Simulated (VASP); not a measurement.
LaP, 2 atoms in the cell. It takes space group Pm-3m (No. 221, cubic). The conventional cell has a = 3.637 Å, b = 3.637 Å, c = 3.637 Å, α = 90.00°, β = 90.00°, γ = 90.00°. La (site symmetry m-3m) has 8 P at 3.15 Å as nearest neighbours. P (site symmetry m-3m) has 8 La at 3.15 Å as nearest neighbours. The cell was built by a generator and needn't be a form met in nature.

| Quantity | Value |
| --- | --- |
| Program | VASP 6.6.1 |
| Task | relaxation of cell and atoms |
| Functional | PBEsol |
| Potentials or basis | VASP PAW PBE potentials, release 64 (La, P) |
| Cutoff | 600 eV |
| k mesh | 12 × 12 × 12 |
| Occupations | gaussian, width 0.1 eV |
| Spin | no spin polarisation |
| Target pressure | 20 GPa |
| Dipole correction | no |
| Further INCAR settings | ALGO = Fast; EDIFF = 1e-06; IBRION = 2; EDIFFG = -0.002; NSW = 100; ISIF = 3 |
| Target pressure | 20 GPa |

Potentials or basis: VASP PAW PBE potentials, release 64 (La, P).

The run is started by

```console
$ cat potpaw_PBE.64/La/POTCAR potpaw_PBE.64/P/POTCAR > POTCAR
$ mpirun -np 1 vasp_std > vasp.out
```

Hardware: 1 thread of Intel(R) Xeon(R) Platinum 8488C (Sapphire Rapids) (shared host).

**Question.** How long does it take, and how much memory?

**Answer.** It took 17 min on 1 thread of Intel(R) Xeon(R) Platinum 8488C (Sapphire Rapids), with other jobs on the host, peak memory 0.28 GiB. Counts: scf iterations 383, k points 84, ion steps 21.
